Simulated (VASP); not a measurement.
Input:

```
CELL_PARAMETERS angstrom
      4.51645     0.00000     0.00000
      0.00000     4.51645     0.00000
      0.00000     0.00000     4.51645
ATOMIC_POSITIONS crystal
  Cs 0.00000 0.00000 0.00000
  I  0.50000 0.50000 0.50000
```

The numbers are results of PBEsol GGA, VASP's PBE PAW potentials (set 64) (plane waves; VASP), not measurements. Numerical set-up: 480 eV cut-off, 8×8×8 Γ-centred mesh, Gaussian smearing of 0.050 eV, potentials Cs_sv I.

Unless said otherwise, spin-orbit coupling is left out, though it shifts the bands of the heavy elements here.

Each row applies one change to this cell, which was relaxed at other settings and keeps the small stress of the first row; at a fixed cut-off the stress holds a Pulay part, so it need not integrate to ΔE exactly. Stress is in GPa, positive when the cell is compressed; gaps are those on the k-mesh, and 0.00 means metallic.

```
change                      ΔE (meV/atom)    σxx    σyy    σzz  largest shear component, with its sign (GPa)  largest force (eV/Å)  gap (eV)
--------------------------  -------------  -----  -----  -----  --------------------------------------------  --------------------  --------
none                                  0.0  -0.03  -0.03  -0.03                                          0.00                 0.000      3.81
shear strain γ_xy = +0.5 %            0.0  -0.03  -0.03  -0.03                                         -0.04                 0.000      3.81
shear strain γ_xy = -0.5 %            0.0  -0.03  -0.03  -0.03                                          0.04                 0.000      3.81
shear strain γ_xy = +1.0 %            0.1  -0.03  -0.03  -0.03                                         -0.07                 0.000      3.81
shear strain γ_xy = -1.0 %            0.1  -0.03  -0.03  -0.03                                          0.07                 0.000      3.81
shear strain γ_xy = +1.5 %            0.2  -0.03  -0.03  -0.02                                         -0.11                 0.000      3.81
shear strain γ_xy = -1.5 %            0.2  -0.03  -0.03  -0.02                                          0.11                 0.000      3.81
shear strain γ_xy = +2.0 %            0.4  -0.02  -0.02  -0.02                                         -0.14                 0.000      3.81
shear strain γ_xy = -2.0 %            0.4  -0.02  -0.02  -0.02                                          0.14                 0.000      3.81
shear strain γ_xy = +2.5 %            0.6  -0.02  -0.02  -0.01                                         -0.18                 0.000      3.81
shear strain γ_xy = -2.5 %            0.6  -0.02  -0.02  -0.01                                          0.18                 0.000      3.81
shear strain γ_xy = +3.0 %            0.9  -0.01  -0.01  -0.01                                         -0.21                 0.000      3.81
shear strain γ_xy = -3.0 %            0.9  -0.01  -0.01  -0.01                                          0.21                 0.000      3.81
```

Failed runs are left out, and for metals the shear rows, which the mesh's noise covers.

The compound is CsI in the CsCl type structure.
